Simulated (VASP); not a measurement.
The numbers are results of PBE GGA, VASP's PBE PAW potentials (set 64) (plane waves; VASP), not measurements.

Input for VASP

### POSCAR
```
CsBr
1
    4.3256200000     0.0000000000     0.0000000000
    0.0000000000     4.3256200000     0.0000000000
    0.0000000000     0.0000000000     4.3256200000
Cs Br
1 1
Direct
  0.0075430000  -0.0079930000  -0.0064860000
  0.4924570000   0.5079930000   0.5064860000
```

### KPOINTS
```
Automatic mesh
0
Gamma
4 4 4
0 0 0
```

### INCAR
```
LREAL  =  .FALSE.   # projection in real space or not
SYSTEM  =  CsBr
LWAVE  =  .FALSE.
PREC  =  Accurate
ISIF  =  2
EDIFF  =  1E-6
ALGO  =  Normal   # blocked Davidson
ISMEAR  =  0   # Gaussian
GGA  =  PE
NELM  =  100   # most electronic steps
SIGMA  =  0.02
LMAXMIX  =  4
LCHARG  =  .FALSE.
ENCUT  =  300
LASPH  =  .TRUE.
```

POTCAR, in this order: Cs_sv Br (PBE.64 set). Program: vasp_std.

Output of the run:

**OSZICAR**
```
       N       E                     dE             d eps       ncg     rms          rms(c)
DAV:   1     0.748915005267E+02    0.74892E+02   -0.49003E+03   872   0.746E+02
DAV:   2    -0.136198751081E+01   -0.76253E+02   -0.71320E+02  1320   0.155E+02
DAV:   3    -0.624079122223E+01   -0.48788E+01   -0.48635E+01  1076   0.445E+01
DAV:   4    -0.628154349372E+01   -0.40752E-01   -0.40738E-01  1016   0.494E+00
DAV:   5    -0.628192371983E+01   -0.38023E-03   -0.38011E-03  1084   0.452E-01    0.179E+00
DAV:   6    -0.604630507571E+01    0.23562E+00   -0.35734E-01   976   0.304E+00    0.110E+00
DAV:   7    -0.600790302226E+01    0.38402E-01   -0.18352E-01  1024   0.220E+00    0.594E-01
DAV:   8    -0.601086840067E+01   -0.29654E-02   -0.12109E-02  1020   0.760E-01    0.926E-02
DAV:   9    -0.601121237651E+01   -0.34398E-03   -0.23109E-03  1028   0.293E-01    0.773E-02
DAV:  10    -0.601126993781E+01   -0.57561E-04   -0.14517E-04  1044   0.960E-02    0.141E-02
DAV:  11    -0.601127483268E+01   -0.48949E-05   -0.40177E-05  1068   0.378E-02    0.467E-03
DAV:  12    -0.601127452505E+01    0.30763E-06   -0.63578E-06  1048   0.160E-02
   1 F= -.60112745E+01 E0= -.60112745E+01  d E =-.287251E-26
```

OUTCAR:
```
------------------------ aborting loop because EDIFF is reached ----------------------------------------
  FORCE on cell =-STRESS in cart. coord.  units (eV):
  Direction    XX          YY          ZZ          XY          YZ          ZX
  --------------------------------------------------------------------------------------
  Total        0.3399086      0.3394795      0.3407511     -0.0193698      0.0166563     -0.0157225
  in kB        6.7286461      6.7201514      6.7453236     -0.3834344      0.3297183     -0.3112350
  external PRESSURE =       6.7313737 kB  Pullay stress =       0.0000000 kB
  volume of cell :       80.94
      direct lattice vectors                 reciprocal lattice vectors
     4.325620000  0.000000000  0.000000000     0.231180732  0.000000000  0.000000000
     0.000000000  4.325620000  0.000000000     0.000000000  0.231180732  0.000000000
     0.000000000  0.000000000  4.325620000     0.000000000  0.000000000  0.231180732
 POSITION                                       TOTAL-FORCE (eV/Angst)
 -----------------------------------------------------------------------------------
      0.03263      4.29105      4.29756        -0.050602      0.053617      0.043519
      2.13018      2.19738      2.19087         0.050602     -0.053617     -0.043519
 -----------------------------------------------------------------------------------
    total drift:                               -0.000387      0.000352      0.000432
  FREE ENERGIE OF THE ION-ELECTRON SYSTEM (eV)
  ---------------------------------------------------
  free  energy   TOTEN  =        -6.0112745251 eV

  energy  without entropy=       -6.0112745251  energy(sigma->0) =       -6.01127453
```
(Selected blocks of OUTCAR.)

At this cut-off the stress carries a Pulay error, which pulls relaxed volumes low.

The structure comes from a computed database's CsBr entry; how it stands against other phases isn't given here. The cell was not relaxed at this level, atoms are displaced from their ideal sites.
